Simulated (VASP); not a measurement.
```xyz
6
Lattice="4.4767 0.0000 0.0000 0.0000 4.4767 0.0000 0.0000 0.0000 2.9925" Properties=species:S:1:pos:R:3 pbc="T T T"
Mg     2.1921     2.2532     1.5002
Mg     0.0011    -0.0168     0.0195
H      3.0989     3.1146     0.0100
H      1.3615     1.3411    -0.0290
H      3.6462     0.8897     1.4733
H      0.8921     3.6099     1.5148
```

Level of theory: PBE GGA, VASP's PBE PAW potentials (set 64) (plane waves; VASP). Settings: 300 eV cut-off, 6×6×9 Γ-centred mesh, Fermi-Dirac smearing of 0.010 eV, potentials Mg H.

At this cut-off the stress carries a Pulay error, which pulls relaxed volumes low.

Task: Give the force on each atom (eV/Å).

Result: 
```csv
atom,Fx,Fy,Fz
Mg1,0.283,-0.214,-0.075
Mg2,-0.081,0.069,-0.128
H3,0.010,0.005,-0.026
H4,0.032,0.039,0.121
H5,-0.165,0.087,0.134
H6,-0.080,0.014,-0.027
```

Task: Give the stress tensor in GPa (positive for a compressed cell).

Result: 
```
-0.40  -0.08  -0.28
-0.08  -0.40   0.02
-0.28   0.02  -0.16
```
The pressure is its mean diagonal, -0.32 GPa.

The structure comes from a computed database's MgH2 entry; how it stands against other phases isn't given here. The cell was not relaxed at this level, atoms are displaced from their ideal sites.
